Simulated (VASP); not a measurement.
Write the native input for VASP 6.6.1 that does the following.

- Task: single point
- Functional: r2SCAN
- Potentials or basis: VASP PAW PBE potentials, release 64 (Bi_d, Cr_pv, F)
- Cutoff: 520 eV
- k mesh: 4 × 4 × 4
- Occupations: fermi-dirac, width 0.1 eV
- Spin: no spin polarisation
- Hubbard terms: Cr d U = 5.5 eV
- Dipole correction: no
- Further INCAR settings: ALGO = Normal; EDIFF = 1e-06; NBANDS = 44

The system is CrBiF6.

```
Bi Cr F
1.0
     2.65783    4.60349    0.00000
    -2.65783    4.60349    0.00000
     0.00000   -3.06899    4.85200
Bi Cr F
1 1 6
Direct
  0.50000 0.50000 0.50000
  0.00000 0.00000 0.00000
  0.22000 0.63000 0.77500
  0.92500 0.22000 0.77500
  0.63000 0.92500 0.77500
  0.78000 0.37000 0.22500
  0.07500 0.78000 0.22500
  0.37000 0.07500 0.22500
```

The cell was built by a generator and needn't be a form met in nature.

One way to write it, as run:

POSCAR

```
CrBiF6
1.0
    2.6578253400      4.6034885200      0.0000000000
   -2.6578253400      4.6034885200      0.0000000000
    0.0000000000     -3.0689926800      4.8520002600
Bi Cr F
1 1 6
Direct
    0.5000000000      0.5000000000      0.5000000000
    0.0000000000      0.0000000000      0.0000000000
    0.2200000000      0.6300000000      0.7750000000
    0.9250000000      0.2200000000      0.7750000000
    0.6300000000      0.9250000000      0.7750000000
    0.7800000000      0.3700000000      0.2250000000
    0.0750000000      0.7800000000      0.2250000000
    0.3700000000      0.0750000000      0.2250000000
```

INCAR.step1

```
  ALGO = Normal
  EDIFF = 1E-4
  ENCUT = 520
  GGA = PE
  ISMEAR = -1
  LASPH = True
  LCHARG = False
  LDAU = True
  LDAUJ = 0 0 0
  LDAUL = -1 2 -1
  LDAUTYPE = 2
  LDAUU = 0 5.5 0
  LMAXMIX = 4
  LREAL = False
  LWAVE = True
  NBANDS = 44
  NELM = 150
  PREC = Accurate
  SIGMA = 0.1
```

INCAR.step2

```
  ALGO = Normal
  EDIFF = 1E-6
  ENCUT = 520
  ISIF = 2
  ISMEAR = -1
  ISTART = 1
  LASPH = True
  LCHARG = False
  LDAU = True
  LDAUJ = 0 0 0
  LDAUL = -1 2 -1
  LDAUPRINT = 1
  LDAUTYPE = 2
  LDAUU = 0 5.5 0
  LMAXMIX = 4
  LMIXTAU = True
  LREAL = False
  LWAVE = False
  METAGGA = R2SCAN
  NBANDS = 44
  NELM = 150
  PREC = Accurate
  SIGMA = 0.1
```

KPOINTS

```
k-points
0
Gamma
  4 4 4
```

Potentials or basis: VASP PAW PBE potentials, release 64 (Bi_d, Cr_pv, F).

The run is started by

```console
$ cat potpaw_PBE.64/Bi_d/POTCAR potpaw_PBE.64/Cr_pv/POTCAR potpaw_PBE.64/F/POTCAR > POTCAR
$ cp INCAR.step1 INCAR
$ mpirun -np 1 vasp_std > vasp.out
$ cp INCAR.step2 INCAR
$ mpirun -np 1 vasp_std > vasp.out
```

It gave:

```
Pressure               : 0.6 GPa
Largest force          : 0.761 eV/Å
Band gap on the k mesh : none (metal or under the smearing width)
```

Caveat: the PAW data sets were made with another functional, which shifts forces and pressure a little; spin-orbit coupling is left out, which moves the levels of the heavy elements; an odd number of electrons without spin polarisation forces a metal; a magnetic or distorted state may lie lower; the run has no spin polarisation; U without spin polarisation on a metal has little footing.

It took 4.5 min on 1 thread of Intel(R) Xeon(R) Platinum 8488C (Sapphire Rapids), with other jobs on the host, peak memory 0.33 GiB.
